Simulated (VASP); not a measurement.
Computed with modified Becke-Johnson potential (mBJ), VASP's PBE PAW potentials (set 64) (plane waves; VASP 6.6.1).

VASP input:

### KPOINTS
```
kpoints
0
G
 4 4 4
```

**KPOINTS_OPT**
```
k-points along high-symmetry lines
7
Line-mode
Reciprocal
  0.000000   0.000000   0.000000 ! GAMMA
  0.000000   0.000000   0.500000 ! X

  0.000000   0.000000   0.500000 ! X
  0.250000   0.250000   0.250000 ! P

  0.250000   0.250000   0.250000 ! P
  0.000000   0.500000   0.000000 ! N

  0.000000   0.500000   0.000000 ! N
  0.000000   0.000000   0.000000 ! GAMMA

  0.000000   0.000000   0.000000 ! GAMMA
  0.500000   0.500000  -0.500000 ! M

  0.500000   0.500000  -0.500000 ! M
  0.313908   0.686092  -0.313908 ! S

 -0.313908   0.313908   0.313908 ! S_0
  0.000000   0.000000   0.000000 ! GAMMA

  0.000000   0.000000   0.500000 ! X
 -0.127815   0.127815   0.500000 ! R

  0.500000   0.500000  -0.127815 ! G
  0.500000   0.500000  -0.500000 ! M
```

**POSCAR**
```
InAgTe2
1
   -3.2846265360     3.2846265360     6.4921184644
    3.2846265360    -3.2846265360     6.4921184644
    3.2846265360     3.2846265360    -6.4921184644
In Ag Te
2 2 4
Direct
  0.5000000000   0.5000000000   0.0000000000
  0.2500000000   0.7500000000   0.5000000000
  0.0000000000   0.0000000000   0.0000000000
  0.7500000000   0.2500000000   0.5000000000
  0.3750000000   0.3694572817   0.4944572817
  0.6305427183   0.1250000000   0.0055427183
  0.8750000000   0.8805427183   0.5055427183
  0.1194572817   0.6250000000   0.9944572817
```

### INCAR
```
# general
SYSTEM  = InAgTe2
PREC    = Accurate
ENCUT   = 400
LREAL   = .FALSE.
LASPH   = .TRUE.

# electronic loop
EDIFF   = 1E-6
NELM    = 200
ALGO    = Normal
LMAXMIX = 4
LMIXTAU = .TRUE.

# smearing
ISMEAR  = 0
SIGMA   = 0.05

# functional
METAGGA = MBJ

# ions
ISIF    = 0

# output
LWAVE   = .FALSE.
LCHARG  = .FALSE.
```

POTCAR, in this order: In_d Ag Te (PBE.64 set). Program: vasp_std. Read from the step before: WAVECAR.

The run wrote:

### OUTCAR
```
 ion  position               nearest neighbor table
   1  0.500  0.500  0.000-   6 2.85   8 2.85   5 2.85   7 2.85
   2  0.250  0.750  0.500-   5 2.85   7 2.85   8 2.85   6 2.85
   3  0.000  0.000  0.000-   5 2.81   6 2.81   7 2.81   8 2.81
   4  0.750  0.250  0.500-   8 2.81   6 2.81   7 2.81   5 2.81
   5  0.375  0.369  0.494-   3 2.81   4 2.81   1 2.85   2 2.85
   6  0.631  0.125  0.006-   3 2.81   4 2.81   1 2.85   2 2.85
   7  0.875  0.881  0.506-   3 2.81   4 2.81   2 2.85   1 2.85
   8  0.119  0.625  0.994-   4 2.81   3 2.81   2 2.85   1 2.85
  LATTYP: Found a body centered tetragonal cell.
 ALAT       =     6.5692530720
 C/A-ratio  =     1.9765164755
 Subroutine PRICEL returns:
 Original cell was already a primitive cell.
 Subroutine GETGRP returns: Found  8 space group operations
The static configuration has the point symmetry S_4 .
 The point group associated with its full space group is D_2d.
The dynamic configuration has the point symmetry S_4 .
 Subroutine INISYM returns: Found  8 space group operations
 Subroutine IBZKPT returns following result:
 Found     13 irreducible k-points:

 Following reciprocal coordinates:
            Coordinates               Weight
  0.000000  0.000000  0.000000      1.000000
  0.250000  0.000000 -0.000000      8.000000
  0.500000  0.000000 -0.000000      4.000000
  0.250000  0.250000 -0.000000      8.000000
  0.500000  0.250000 -0.000000     16.000000
 -0.250000  0.250000  0.000000      4.000000
  0.500000  0.500000 -0.000000      2.000000
  0.250000  0.250000  0.250000      2.000000
 -0.250000  0.250000  0.250000      4.000000
  0.500000  0.500000  0.250000      4.000000
 -0.250000  0.500000  0.250000      8.000000
 -0.250000 -0.250000  0.250000      2.000000
  0.500000  0.500000  0.500000      1.000000
   k-points           NKPTS =     13   k-points in BZ     NKDIM =     13   number of bands    NBANDS=     43
   number of dos      NEDOS =    301   number of ions     NIONS =      8
   total plane-waves  NPLWV = 157464
...
```

File OSZICAR:
```
       N       E                     dE             d eps       ncg     rms          rms(c)
DAV:   1     0.236587471974E+04    0.23659E+04   -0.37769E+00  1269   0.128E+01    0.420E+00
DAV:   2     0.236582900122E+04   -0.45719E-01   -0.44577E+00  1118   0.127E+01    0.576E+00
DAV:   3     0.236607332241E+04    0.24432E+00   -0.21840E-01  1242   0.225E+00    0.525E+00
DAV:   4     0.236670512427E+04    0.63180E+00   -0.65168E-01  1144   0.319E+00    0.335E+00
DAV:   5     0.236717783123E+04    0.47271E+00   -0.92635E-01  1121   0.318E+00    0.201E+00
DAV:   6     0.236797739163E+04    0.79956E+00   -0.11218E-01  1124   0.214E+00    0.611E-01
DAV:   7     0.236799760176E+04    0.20210E-01   -0.48138E-02  1287   0.992E-01    0.663E-01
DAV:   8     0.236816239319E+04    0.16479E+00   -0.63902E-03  1251   0.449E-01    0.486E-01
DAV:   9     0.236819463103E+04    0.32238E-01   -0.13865E-02  1206   0.585E-01    0.393E-01
DAV:  10     0.236840817175E+04    0.21354E+00   -0.11352E-02  1164   0.557E-01    0.171E-01
DAV:  11     0.236839946421E+04   -0.87075E-02   -0.28960E-03  1182   0.382E-01    0.125E-01
DAV:  12     0.236842445225E+04    0.24988E-01   -0.19747E-04  1287   0.616E-02    0.664E-02
DAV:  13     0.236844491410E+04    0.20462E-01   -0.25169E-04  1199   0.713E-02    0.529E-02
DAV:  14     0.236843163912E+04   -0.13275E-01   -0.25348E-04  1185   0.907E-02    0.269E-02
DAV:  15     0.236843376971E+04    0.21306E-02   -0.13079E-05  1150   0.182E-02    0.218E-02
DAV:  16     0.236843579031E+04    0.20206E-02   -0.12810E-06   933   0.635E-03    0.169E-02
DAV:  17     0.236844406918E+04    0.82789E-02   -0.12328E-05  1083   0.234E-02    0.133E-02
DAV:  18     0.236844158000E+04   -0.24892E-02   -0.34446E-06  1002   0.129E-02    0.790E-03
DAV:  19     0.236844134045E+04   -0.23956E-03   -0.61366E-07   748   0.499E-03    0.800E-03
DAV:  20     0.236844021068E+04   -0.11298E-02   -0.45017E-07   622   0.497E-03    0.494E-03
DAV:  21     0.236843897566E+04   -0.12350E-02   -0.66202E-07   724   0.407E-03    0.124E-03
DAV:  22     0.236843938030E+04    0.40465E-03   -0.41879E-07   615   0.478E-03    0.237E-03
DAV:  23     0.236843907105E+04   -0.30926E-03   -0.43690E-08   604   0.164E-03    0.166E-03
DAV:  24     0.236843887635E+04   -0.19470E-03   -0.14875E-08   601   0.930E-04    0.122E-03
DAV:  25     0.236843884060E+04   -0.35750E-04   -0.10705E-08   604   0.643E-04    0.115E-03
DAV:  26     0.236843886761E+04    0.27014E-04   -0.45304E-09   604   0.422E-04    0.125E-03
DAV:  27     0.236843852512E+04   -0.34249E-03   -0.18279E-08   604   0.889E-04    0.334E-04
DAV:  28     0.236843844268E+04   -0.82445E-04   -0.43593E-09   604   0.479E-04    0.330E-04
DAV:  29     0.236843845173E+04    0.90542E-05   -0.29781E-09   604   0.293E-04    0.347E-04
DAV:  30     0.236843840418E+04   -0.47554E-04   -0.13105E-09   604   0.263E-04    0.290E-04
DAV:  31     0.236843842025E+04    0.16073E-04   -0.88582E-10   604   0.183E-04    0.241E-04
DAV:  32     0.236843839933E+04   -0.20919E-04   -0.53071E-10   604   0.190E-04    0.161E-04
DAV:  33     0.236843838298E+04   -0.16355E-04   -0.33743E-10   604   0.117E-04    0.142E-04
DAV:  34     0.236843838124E+04   -0.17384E-05   -0.23886E-10   601   0.988E-05    0.155E-04
DAV:  35     0.236843836793E+04   -0.13311E-04   -0.18391E-10   595   0.957E-05    0.113E-04
DAV:  36     0.236843836841E+04    0.48873E-06   -0.16764E-10   595   0.984E-05
   1 F= 0.23684384E+04 E0= 0.23684384E+04  d E =-.522849E-16
       N       E                     dE             ncg
       N       E                     dE             ncg
       N       E                     dE             ncg
       N       E                     dE             ncg
       N       E                     dE             ncg
```

**OUTCAR**
```
------------------------ aborting loop because EDIFF is reached ----------------------------------------
  volume of cell :      280.17
      direct lattice vectors                 reciprocal lattice vectors
    -3.284626536  3.284626536  6.492118464     0.000000000  0.152224308  0.077016463
     3.284626536 -3.284626536  6.492118464     0.152224308  0.000000000  0.077016463
     3.284626536  3.284626536 -6.492118464     0.152224308  0.152224308  0.000000000
  FREE ENERGIE OF THE ION-ELECTRON SYSTEM (eV)
  ---------------------------------------------------
  free  energy   TOTEN  =      2368.4383684145 eV

  energy  without entropy=     2368.4383684145  energy(sigma->0) =     2368.43836841

     CMBJ =    1.0000

     CMBJA=   -0.0120

     CMBJB=    1.0230

     CMBJE=    0.5000

    CMBJ =    1.2389
```
(Selected blocks of OUTCAR.)

File OUTCAR:
```
 val. band max:        4.1337221972   @ k =   0.0000   0.0000   0.0000

 cond. band min:       4.9792383992   @ k =   0.0000   0.0000   0.0000


 Fermi energy:         4.4064988642

 k-point     1 :       0.0000    0.0000    0.0000
  band No.  band energies     occupation
      1     -11.1331      2.00000
      2     -11.1263      2.00000
      3     -11.1261      2.00000
      4     -11.0888      2.00000
      5     -11.0739      2.00000
      6     -11.0737      2.00000
      7     -11.0058      2.00000
      8     -11.0014      2.00000
      9     -10.9959      2.00000
     10     -10.9893      2.00000
     11      -7.1662      2.00000
     12      -6.2338      2.00000
     13      -6.2338      2.00000
     14      -6.2201      2.00000
     15      -1.5395      2.00000
     16      -0.4308      2.00000
     17       0.2007      2.00000
     18       0.3155      2.00000
     19       0.3160      2.00000
     20       0.3422      2.00000
     21       0.6448      2.00000
     22       0.6452      2.00000
     23       0.6648      2.00000
     24       0.6863      2.00000
     25       0.9201      2.00000
     26       0.9381      2.00000
     27       1.1442      2.00000
     28       1.4187      2.00000
     29       1.4189      2.00000
     30       1.8542      2.00000
     31       2.1640      2.00000
     32       2.5126      2.00000
     33       2.5135      2.00000
     34       4.0583      2.00000
     35       4.0585      2.00000
     36       4.1337      2.00000
     37       4.9792      0.00000
     38       6.4579      0.00000
     39       6.9757      0.00000
     40       8.0635      0.00000
     41       8.0660      0.00000
     42       8.3696      0.00000
     43       8.6214      0.00000

 k-point     2 :       0.2500    0.0000   -0.0000
  band No.  band energies     occupation
      1     -11.1321      2.00000
      2     -11.1273      2.00000
      3     -11.1233      2.00000
      4     -11.0895      2.00000
      5     -11.0786      2.00000
...
```

mBJ is a potential without an energy functional, so only the levels count. Unless said otherwise, spin-orbit coupling is left out, though it shifts the bands of the heavy elements here.

The structure comes from a computed database's InAgTe2 entry (I-42d); how it stands against other phases isn't given here. It was relaxed first. The cell's shape comes from a PBE relaxation.
